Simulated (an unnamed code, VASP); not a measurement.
# Cross-check of H9C7 (C wire along [111], 14 atoms a period, H-terminated) between VASP and the unnamed code

Aim: how closely do two programs agree when they are given the same cell, functional and k mesh? Of the first pair: The structure shown is the start of the unnamed-code relaxation below; VASP solves that cell, so the two are compared at the walk's first step.

Main program and level: unnamed code; plane waves, with VASP 6.6.1 beside it; PBE.

**1. The structure**

The cell holds 32 atoms: 14 C and 18 H. Its edges and angles: a = 11.153 Å, b = 11.827 Å, c = 6.183 Å, α = 90.0°, β = 90.0°, γ = 90.0°. Vacuum lies along a and b. The structure's axis is c.

**2. The unnamed code: relaxation, PBE**

The unnamed code runs on its PAW soft_1 files.

The two programs are compared at the cell with which this relaxation starts, whose forces are those of its first step.

Input file input.yaml:

```yaml
crystal:
  lattice:
    - [11.153, 0.0, 0.0]
    - [0.0, 11.827, 0.0]
    - [0.0, 0.0, 6.183421383]
  atoms:
    - { symbol: C, position: [0.500014505, 0.499990913, 0.0] }
    - { symbol: C, position: [0.500014505, 0.499990913, 0.25] }
    - { symbol: H, position: [0.304850713, 0.483017028, 0.272956835] }
    - { symbol: H, position: [0.386844452, 0.349093024, 0.272956835] }
    - { symbol: H, position: [0.418020766, 0.667862686, 0.272956835] }
    - { symbol: H, position: [0.582008244, 0.667862686, 0.272956835] }
    - { symbol: H, position: [0.613184558, 0.349093024, 0.272956835] }
    - { symbol: H, position: [0.695178297, 0.483017028, 0.272956835] }
    - { symbol: C, position: [0.386844452, 0.438375693, 0.333333333] }
    - { symbol: C, position: [0.500014505, 0.623221351, 0.333333333] }
    - { symbol: C, position: [0.613184558, 0.438375693, 0.333333333] }
    - { symbol: C, position: [0.386844452, 0.438375693, 0.583333333] }
    - { symbol: C, position: [0.500014505, 0.623221351, 0.583333333] }
    - { symbol: C, position: [0.613184558, 0.438375693, 0.583333333] }
    - { symbol: H, position: [0.304850713, 0.606247466, 0.606290168] }
    - { symbol: H, position: [0.500014505, 0.287477805, 0.606290168] }
    - { symbol: H, position: [0.695178297, 0.606247466, 0.606290168] }
    - { symbol: H, position: [0.304850713, 0.393734359, 0.643709832] }
    - { symbol: H, position: [0.500014505, 0.71250402, 0.643709832] }
    - { symbol: H, position: [0.695178297, 0.393734359, 0.643709832] }
    - { symbol: C, position: [0.386844452, 0.561606132, 0.666666667] }
    - { symbol: C, position: [0.500014505, 0.376760474, 0.666666667] }
    - { symbol: C, position: [0.613184558, 0.561606132, 0.666666667] }
    - { symbol: C, position: [0.386844452, 0.561606132, 0.916666667] }
    - { symbol: C, position: [0.500014505, 0.376760474, 0.916666667] }
    - { symbol: C, position: [0.613184558, 0.561606132, 0.916666667] }
    - { symbol: H, position: [0.304850713, 0.516964797, 0.977043165] }
    - { symbol: H, position: [0.386844452, 0.650888801, 0.977043165] }
    - { symbol: H, position: [0.418020766, 0.33211914, 0.977043165] }
    - { symbol: H, position: [0.582008244, 0.33211914, 0.977043165] }
    - { symbol: H, position: [0.613184558, 0.650888801, 0.977043165] }
    - { symbol: H, position: [0.695178297, 0.516964797, 0.977043165] }
kpoints:
  mp_grid: { grid: [1, 1, 13] }
scf:
  occupations: { method: fermi_dirac, width: 0.05 }
hamiltonian:
  xc: pbe
  pseudopotentials: { kind: paw, paw: { folder: soft_1 } }
relax:
  cell: { fix: [a, b, alpha, beta, gamma] }
  max_steps: 45
  f_tol: 0.03
```

The run is started by

```
$ dft run input.yaml --threads 4 --pin off --max-ram 16384MiB --backend cpu --events-out ev --progress --plain --runs-dir out
```

Numbers of over 12 decimals in the logs are rounded to 6 here.

The log of the run:

```text
Engine: dft, aarch64-unknown-linux-gnu
Pseudopotentials: kind: paw
Pseudopotential: C, paw, valence charge 4, recommended cutoff 420 eV (normal), soft_1/C.paw
Pseudopotential: H, paw, valence charge 1, recommended cutoff 420 eV (normal), soft_1/H.paw
Functional definition: PBE
  parameter kappa = 0.804
  parameter beta = 0.066725
  exchange = pbe_x(kappa = kappa, mu = beta*pi^2/3)
  correlation = pbe_c(beta = beta)
Crystal: 32 atoms, lattice volume = 815.634 Å³
Basis set: ecut = 420 eV, 15943 PW (Γ), exchange–correlation on 150×160×90 points (8 copies of the dense FFT grid, shifted against one another)
Bands: 69, of which v1, the nominal top of the filled ones, is band 37 counted from 1 (36 counted from 0)
Symmetry: 4 space group operations
Space group: P2/m (ITA 10), of the structure as read, at distance tolerance 9.3e-5 Å
k-points: 7 of 13
Non-local potential: C, projectors of the file, l = 0: 2, l = 1: 2, l = 2: 1
Non-local potential: H, projectors of the file, l = 0: 2, l = 1: 1
PAW form: soft (Blöchl's): semilocal exchange-correlation on the pseudo side does not see the compensation charge
PAW one-centre angular grid: C, 110 points (default); XC on 64 Gauss nodes
PAW one-centre angular grid: H, 110 points (default); XC on 64 Gauss nodes
Initial density: superposition of atomic densities (neutral atoms: chi_scale 0, normalization atom)
Initial wavefunctions: pseudopotential atomic-orbital guess
Functional: x = pbe(κ = 0.804, μ = 0.219515), c = pbe(β = 0.066725)
SCF iter   1: F=—  HF=-3817.142973 eV  |F-HF|=—  |Δ(HF+E_count)|=         —  Δρ=6.59e-2  dr2=4.37e1  ethr=3.10e-3  ⟨swp⟩=8.6  Hψ=2724  notcnv=0  defer=44
preconditioner: auto → Resta (q_TF=auto, 1.829 Å⁻¹)  ε∞=1.4  [insulator: Δε(μ)=8.661 eV  Ē_g=16.771 eV  σ=0.050 eV  W_gap=1.00  n_scr=78 (ndim 8)  ℏωp=11.2 eV  f_vac=0.640  D(μ)=0.00/eV (n_scr^D=0)  ε∞_Penn≈1.4  vacuum switching on, ρ_ref=2.0e-2 e/Å³]
SCF iter   2: F=—  HF=-3803.386329 eV  |F-HF|=—  |Δ(HF+E_count)|=    1.38e1  Δρ=2.99e-2  dr2=4.61e0  ethr=3.10e-3  ⟨swp⟩=4.0  Hψ=1065  notcnv=0  defer=182
SCF iter   3: F=—  HF=-3802.183006 eV  |F-HF|=—  |Δ(HF+E_count)|=    1.20e0  Δρ=1.03e-2  dr2=6.48e-1  ethr=3.10e-3  ⟨swp⟩=2.0  Hψ=631  notcnv=0  defer=182
SCF iter   4: F=—  HF=-3802.031599 eV  |F-HF|=—  |Δ(HF+E_count)|=   1.51e-1  Δρ=1.70e-3  dr2=2.50e-2  ethr=8.75e-4  ⟨swp⟩=3.6  Hψ=742  notcnv=0  defer=184
SCF iter   5: F=—  HF=-3802.029397 eV  |F-HF|=—  |Δ(HF+E_count)|=   2.20e-3  Δρ=5.49e-4  dr2=1.92e-3  ethr=3.37e-5  ⟨swp⟩=2.3  Hψ=546  notcnv=0  defer=184
SCF iter   6: F=—  HF=-3802.029646 eV  |F-HF|=—  |Δ(HF+E_count)|=   2.49e-4  Δρ=1.78e-4  dr2=1.05e-4  ethr=2.60e-6  ⟨swp⟩=2.0  Hψ=536  notcnv=0  defer=184
SCF iter   7: F=—  HF=-3802.029813 eV  |F-HF|=—  |Δ(HF+E_count)|=   1.67e-4  Δρ=2.37e-5  dr2=3.89e-6  ethr=1.42e-7  ⟨swp⟩=2.0  Hψ=558  notcnv=0  defer=184
SCF iter   8: F=—  HF=-3802.029693 eV  |F-HF|=—  |Δ(HF+E_count)|=   1.20e-4  Δρ=3.07e-6  dr2=6.00e-8  ethr=1.35e-10  ⟨swp⟩=3.7  Hψ=1793  notcnv=0
SCF iter   9: F=-3802.029693 eV  HF=-3802.029693 eV  |F-HF|=1.75e-8  |Δ(HF+E_count)|=   7.44e-8  Δρ=1.34e-6  dr2=2.22e-8  ethr=8.11e-11  ⟨swp⟩=3.0  Hψ=1343  notcnv=0
SCF 1 converged in 9 iterations: F = -3802.029693 eV  dr2 = 2.22e-8
  greatest PAW one-centre occupation: 0.651 electrons in one spin orbital (limit 2), on the C atom at site 24 (counted from 0), in its partial waves of l = 0
relax step   1: F+E_penalty+E_count = -3802.02969322 eV  Δ(F+E_penalty+E_count) = +0.000e0 eV  max|allowed force component| = 6.349e-1 eV/Å  Δτ_max = 0.0000 Å  P = -0.591 GPa  Ω = 815.634 Å³  fix = [a, b, alpha, beta, gamma]  reactions: a -1.423, b -1.427 GPa; alpha -0.001 GPa/rad  (9 SCF iters, dr2 threshold 1.00e-7 eV, accepted)
[...]
relax step   7: F+E_penalty+E_count = -3802.45168603 eV  Δ(F+E_penalty+E_count) = +9.601e-5 eV  max|allowed force component| = 4.594e-3 eV/Å  Δτ_max = 0.0018 Å  P = +0.003 GPa  Ω = 839.159 Å³  energy of the carried Pulay correction = -3.554e-4 eV  fix = [a, b, alpha, beta, gamma]  reactions: a +0.003, b +0.001 GPa; alpha -0.000 GPa/rad  (6 SCF iters, dr2 threshold 9.67e-9 eV, accepted)
[...]
relax step   8: F+E_penalty+E_count = -3802.45208707 eV  Δ(F+E_penalty+E_count) = -4.010e-4 eV  max|allowed force component| = 4.657e-3 eV/Å  Δτ_max = 0.0000 Å  P = +0.004 GPa  Ω = 839.159 Å³  fix = [a, b, alpha, beta, gamma]  reactions: a +0.003, b +0.001 GPa; alpha -0.000 GPa/rad  stress off target by 6.86e-3 GPa on what of the cell is left free  SCF on the basis re-selected at this cell (its energy is not comparable with the rows above)  (5 SCF iters)
basis re-selected at this cell: Δ(F+E_penalty+E_count) = -4.010e-4 eV, ΔP = +0.000 GPa vs the last step (what re-selecting the basis moved, of the pressure what is left beyond the Pulay correction that the steps carried, after the strain that the cell walked since its last selection, with what the two solves' SCF thresholds leave and, on support functions, any second-order correction that the steps lacked; it is no m [...]
SCF converged after 5 iterations
Free energy (F): -3802.452087 eV
Harris-Foulkes:  -3802.452087 eV  (|F-HF|=9.24e-8)
Internal energy: -3802.452087 eV  (E = F + TS)
E sigma→0 (E₀):  -3802.452087 eV
Fermi energy:    -1.571604 eV
--- Per-component energies (eV) ---
  E_band       = -717.843545
  E_kinetic    = 1497.881494
  E_local      = -15918.360031  (includes V_loc(G=0)·N_el)
  E_nonlocal   = 333.326534
  E_hartree    = 7260.087264
  E_xc         = -825.789422
  E_vxc        = -1027.285119  (∫ρ·V_xc dr)
  E_paw        = -1412.071508  (= ΣΔE_a)
  E_vpaw       = -123.561893  (= ΣTr[D̂ρ^β])
  E_aug_tail   = -0.019521  (compensation charges beyond the density's cutoff)
  E_ewald      = 5262.493102
  E_smearing   = -0.000000  (= −TS)
  E_closure    = -0.000000  (closes the sum)
  Σ components = -3802.452087   (vs F -3802.452087, Δ=0.00e0)
--- Forces (eV/Å), atoms counted from 1 ---
  atom   1  C      0.00000000     0.00001624    -0.00138498
  atom   2  C      0.00000000    -0.00001624     0.00138498
  atom   3  H     -0.00016893    -0.00015675     0.00070090
  atom   4  H     -0.00022523    -0.00005586     0.00071863
  atom   5  H      0.00005113     0.00023506     0.00069931
  atom   6  H     -0.00005113     0.00023506     0.00069931
  atom   7  H      0.00022523    -0.00005586     0.00071863
  atom   8  H      0.00016893    -0.00015675     0.00070090
  atom   9  C      0.00210532     0.00120577    -0.00465727
  atom  10  C      0.00000000    -0.00243072    -0.00464927
  atom  11  C     -0.00210532     0.00120577    -0.00465727
  atom  12  C     -0.00085250    -0.00053059     0.00430093
  atom  13  C     -0.00000000     0.00100486     0.00430945
  atom  14  C      0.00085250    -0.00053059     0.00430093
  atom  15  H     -0.00045849     0.00027242     0.00092146
  atom  16  H      0.00000000    -0.00051575     0.00093761
  atom  17  H      0.00045849     0.00027242     0.00092146
  atom  18  H     -0.00045849    -0.00027242    -0.00092146
  atom  19  H      0.00000000     0.00051575    -0.00093761
  atom  20  H      0.00045849    -0.00027242    -0.00092146
  atom  21  C     -0.00085250     0.00053059    -0.00430093
  atom  22  C      0.00000000    -0.00100486    -0.00430945
  atom  23  C      0.00085250     0.00053059    -0.00430093
  atom  24  C      0.00210532    -0.00120577     0.00465727
  atom  25  C      0.00000000     0.00243072     0.00464927
  atom  26  C     -0.00210532    -0.00120577     0.00465727
  atom  27  H     -0.00016893     0.00015675    -0.00070090
  atom  28  H     -0.00022523     0.00005586    -0.00071863
  atom  29  H      0.00005113    -0.00023506    -0.00069931
  atom  30  H     -0.00005113    -0.00023506    -0.00069931
  atom  31  H      0.00022523     0.00005586    -0.00071863
  atom  32  H      0.00016893     0.00015675    -0.00070090
  max |Σ_I F_I| component: 7.59e-19 eV/Å
--- Stress (GPa, compression-positive) ---
        0.002774       0.000000       0.000000
        0.000000       0.001340       0.000179
        0.000000       0.000181       0.006859
  P = ⅓ Tr σ = 0.0037 GPa (0.037 kbar)
--- Relaxed structure (6 steps of the walk, 6 accepted, 2 SCFs on fresh bases) ---
  F+E_penalty+E_count = -3802.45208707 eV   max|allowed force component| = 4.657e-3 eV/Å   (the final SCF, on the basis selected at the relaxed cell)
  cell:  # Å, volume = 839.1586 Å³
    - [11.153, 0.0, 0.0]
    - [0.0, 11.827, 0]
    - [0.0, 0, 6.361767]
  atoms:
    - { symbol: C, position: [0.500014505, 0.500001, 0.000124172] }
    - { symbol: C, position: [0.500014505, 0.499999, 0.249876] }
    - { symbol: H, position: [0.305779, 0.480560, 0.284615] }
    - { symbol: H, position: [0.385035, 0.351098, 0.284603] }
    - { symbol: H, position: [0.420754, 0.668349, 0.284612] }
    - { symbol: H, position: [0.579275, 0.668349, 0.284612] }
    - { symbol: H, position: [0.614994, 0.351098, 0.284603] }
    - { symbol: H, position: [0.694250, 0.480560, 0.284615] }
    - { symbol: C, position: [0.388254, 0.439155, 0.340383] }
    - { symbol: C, position: [0.500014505, 0.621694, 0.340387] }
    - { symbol: C, position: [0.611775, 0.439155, 0.340383] }
    - { symbol: C, position: [0.388334, 0.439194, 0.581728] }
    - { symbol: C, position: [0.500014505, 0.621608, 0.581734] }
    - { symbol: C, position: [0.611695, 0.439194, 0.581728] }
    - { symbol: H, position: [0.307209, 0.604964, 0.612007] }
    - { symbol: H, position: [0.500014505, 0.290057, 0.612000] }
    - { symbol: H, position: [0.692820, 0.604964, 0.612007] }
    - { symbol: H, position: [0.307209, 0.395036, 0.637993] }
    - { symbol: H, position: [0.500014505, 0.709943, 0.638000] }
    - { symbol: H, position: [0.692820, 0.395036, 0.637993] }
    - { symbol: C, position: [0.388334, 0.560806, 0.668272] }
    - { symbol: C, position: [0.500014505, 0.378392, 0.668266] }
    - { symbol: C, position: [0.611695, 0.560806, 0.668272] }
    - { symbol: C, position: [0.388254, 0.560845, 0.909617] }
    - { symbol: C, position: [0.500014505, 0.378306, 0.909613] }
    - { symbol: C, position: [0.611775, 0.560845, 0.909617] }
    - { symbol: H, position: [0.305779, 0.519440, 0.965385] }
    - { symbol: H, position: [0.385035, 0.648902, 0.965397] }
    - { symbol: H, position: [0.420754, 0.331651, 0.965388] }
    - { symbol: H, position: [0.579275, 0.331651, 0.965388] }
    - { symbol: H, position: [0.614994, 0.648902, 0.965397] }
    - { symbol: H, position: [0.694250, 0.519440, 0.965385] }
```

The job ended after 48 s (4 threads of Arm Neoverse V2, shared host; peak memory 1.7 GiB).

The column dr2 measures how far the density is from self-consistency, as an energy; F and HF (Harris–Foulkes) agree once it is small.

**3. VASP: single point, PBE, start cell, pair 1**

The same cell, functional, mesh and smearing now go to VASP, with its own data sets.

Lines of VASP's logs that name or quote its potential files are left out.

Input file INCAR:

```
SYSTEM = H9C7
PREC = Accurate
ENCUT = 520
EDIFF = 1E-06
NELM = 120
ISMEAR = -1
SIGMA = 0.05
LREAL = Auto
ALGO = Normal
GGA = PE
NBANDS = 60
LORBIT = 11
LWAVE = .FALSE.
LCHARG = .FALSE.
ISIF = 2
LASPH = .TRUE.
GGA_COMPAT = .FALSE.
EFERMI = MIDGAP
KPAR = 4
```

Input file POSCAR:

```
H9C7
1.0
   11.1530000000      0.0000000000      0.0000000000
    0.0000000000     11.8270000000      0.0000000000
    0.0000000000      0.0000000000      6.1834210000
C H
14 18
Direct
    0.5000145252      0.5000000000      0.0000000000
    0.5000145252      0.5000000000      0.2499999596
    0.3868444365      0.4383847975      0.3333332794
    0.5000145252      0.6232304050      0.3333332794
    0.6131845243      0.4383847975      0.3333332794
    0.3868444365      0.4383847975      0.5833334007
    0.5000145252      0.6232304050      0.5833334007
    0.6131845243      0.4383847975      0.5833334007
    0.3868444365      0.5616152025      0.6666667206
    0.5000145252      0.3767695950      0.6666667206
    0.6131845243      0.5616152025      0.6666667206
    0.3868444365      0.5616152025      0.9166666801
    0.5000145252      0.3767695950      0.9166666801
    0.6131845243      0.5616152025      0.9166666801
    0.3048507128      0.4830261267      0.2729568309
    0.3868444365      0.3491021392      0.2729568309
    0.4180208016      0.6678717342      0.2729568309
    0.5820082489      0.6678717342      0.2729568309
    0.6131845243      0.3491021392      0.2729568309
    0.6951783377      0.4830261267      0.2729568309
    0.3048507128      0.6062565317      0.6062902720
    0.5000145252      0.2874868521      0.6062902720
    0.6951783377      0.6062565317      0.6062902720
    0.3048507128      0.3937434683      0.6437098493
    0.5000145252      0.7125131479      0.6437098493
    0.6951783377      0.3937434683      0.6437098493
    0.3048507128      0.5169738733      0.9770432904
    0.3868444365      0.6508978608      0.9770432904
    0.4180208016      0.3321282658      0.9770432904
    0.5820082489      0.3321282658      0.9770432904
    0.6131845243      0.6508978608      0.9770432904
    0.6951783377      0.5169738733      0.9770432904
```

Input file KPOINTS:

```
Automatic mesh
0
Gamma
1 1 13
0 0 0
```

Potentials, in the order of the species: C and H (PBE family, release 64).

The run is started by

```
$ mpirun -np 4 vasp_std
```

The log of the run:

```text
[banner, memory and clock lines left out]
running    4 mpi-ranks, on    1 nodes
[...]
LDA part: xc-table for (Slater+PW92), standard interpolation
 POSCAR, INCAR and KPOINTS ok, starting setup
[...]
entering main loop
       N       E                     dE             d eps       ncg     rms          rms(c)
DAV:   1     0.528444107790E+03    0.52844E+03   -0.26797E+04   864   0.926E+02
DAV:   2    -0.103742283745E+03   -0.63219E+03   -0.59911E+03  1240   0.216E+02
DAV:   3    -0.205671871301E+03   -0.10193E+03   -0.10134E+03  1056   0.908E+01
DAV:   4    -0.209283667366E+03   -0.36118E+01   -0.36026E+01  1208   0.215E+01
[...]
DAV:  20    -0.193246744793E+03   -0.11689E-04   -0.14096E-06   800   0.302E-03    0.677E-04
DAV:  21    -0.193246746272E+03   -0.14796E-05   -0.31626E-07   864   0.160E-03    0.297E-04
DAV:  22    -0.193246746898E+03   -0.62560E-06   -0.71246E-08   720   0.842E-04
   1 F= -.19324675E+03 E0= -.19324675E+03  d E =-.122520E-19
```

OUTCAR, selected parts (step 3):

```text
  Total       -7.0946079     -7.1715257      5.5451727      0.0000000      0.0044090      0.0000000
  in kB      -13.9361839    -14.0872760     10.8925746      0.0000000      0.0086607      0.0000000
  external PRESSURE =      -5.7102951 kB  Pullay stress =       0.0000000 kB

 POSITION                                       TOTAL-FORCE (eV/Angst)
 -----------------------------------------------------------------------------------
      5.57666      5.91350      0.00000         0.000000      0.000284      0.222132
      5.57666      5.91350      1.54586         0.000000     -0.000284     -0.222132
      4.31448      5.18478      2.06114        -0.145986     -0.084316      0.538506
      5.57666      7.37095      2.06114         0.000000      0.164674      0.537312
      6.83885      5.18478      2.06114         0.145986     -0.084316      0.538506
      4.31448      5.18478      3.60700        -0.191085     -0.114313     -0.500508
      5.57666      7.37095      3.60700         0.000000      0.217086     -0.498608
      6.83885      5.18478      3.60700         0.191085     -0.114313     -0.500508
      4.31448      6.64222      4.12228        -0.191085      0.114313      0.500508
      5.57666      4.45605      4.12228         0.000000     -0.217086      0.498608
      6.83885      6.64222      4.12228         0.191085      0.114313      0.500508
      4.31448      6.64222      5.66814        -0.145986      0.084316     -0.538506
      5.57666      4.45605      5.66814         0.000000     -0.164674     -0.537312
      6.83885      6.64222      5.66814         0.145986      0.084316     -0.538506
[...]
-----------------------------------------------------------------------------------
    total drift:                               -0.001806      0.000000     -0.001453

  FREE ENERGIE OF THE ION-ELECTRON SYSTEM (eV)
  ---------------------------------------------------
  free  energy   TOTEN  =      -193.2467468977 eV

  energy  without entropy=     -193.2467468977  energy(sigma->0) =     -193.24674690

[... 3 further parts left out ...]
[key lines of the parts left out:]
E-fermi :  -1.8463
```

**4. Comparison**

Known differences besides the potentials themselves: the cutoff is 420 eV in the unnamed code and 520 eV in VASP (PREC = Accurate, projectors in real space). Total energies have different zeros and are not compared.

Forces on 10 of the 32 atoms, those with the largest forces and the largest differences (eV/Å; atoms numbered as in POSCAR):

```csv
atom,"unnamed code x, y, z","VASP x, y, z"
H15,"0.459, -0.468, 0.285","0.439, -0.457, 0.277"
H17,"0.635, -0.164, 0.285","0.615, -0.151, 0.277"
H18,"-0.635, -0.164, 0.285","-0.615, -0.151, 0.277"
H20,"-0.459, -0.468, 0.285","-0.439, -0.457, 0.277"
H22,"0.000, 0.463, 0.117","0.000, 0.439, 0.109"
H24,"0.402, 0.232, -0.118","0.381, 0.220, -0.110"
H25,"0.000, -0.463, -0.117","0.000, -0.439, -0.109"
H27,"0.459, 0.468, -0.285","0.439, 0.457, -0.277"
H29,"0.635, 0.164, -0.285","0.615, 0.151, -0.277"
H32,"-0.459, 0.468, -0.285","-0.439, 0.457, -0.277"
```

The forces differ by 11 meV/Å r.m.s., which is 3.3 % of the r.m.s. force of 0.335 eV/Å (both taken over all components).

**5. The unnamed code: relaxation, PBE**

This run makes the geometry at which the two programs are then compared. The cell compared in this pair holds 839.16 Å³, against 815.63 Å³ for the pair before.

The structure compared here is the end of the unnamed-code relaxation.

This is the run of step 2 again, met here at its other cell.

(Continued in part 2 of 2.)

[Lines on the potential files, build, host, timing and source positions are cut from VASP's logs without a mark.]

[Logs are printed without paths, hosts, clocks, repeated set-up lines and the standing remarks that a program may print on its own settings, such as how far it seeks lower states.]

[Hosts, paths, dates, database ids (printed as entryN), source tags and the programs' standing remarks are cut or masked in the printed files.]

[VASP runs that did not converge can be left out without a line of their own.]
